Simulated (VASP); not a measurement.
Input:

```xyz
3
Lattice="0.0000 2.1422 2.1422 2.1422 0.0000 2.1422 2.1422 2.1422 0.0000" Properties=species:S:1:pos:R:3 pbc="T T T"
Be     1.0711     1.0711     1.0711
Be     3.2133     3.2133     3.2133
C      0.0000     0.0000     0.0000
```

Computed with r2SCAN meta-GGA, VASP's PBE PAW potentials (set 64) (plane waves; VASP). Run with 520 eV cut-off, 9×9×9 Γ-centred mesh, Gaussian smearing of 0.050 eV, potentials Be C.

Task: Give the stress tensor in GPa (positive for a compressed cell).

Result: 
```
6.52  0.00  0.00
0.00  6.52  0.00
0.00  0.00  6.52
```
The pressure is its mean diagonal, 6.52 GPa.

The compound is Be2C in the antifluorite structure. This cell is one point of a volume scan, at 0.97 of the reference volume.
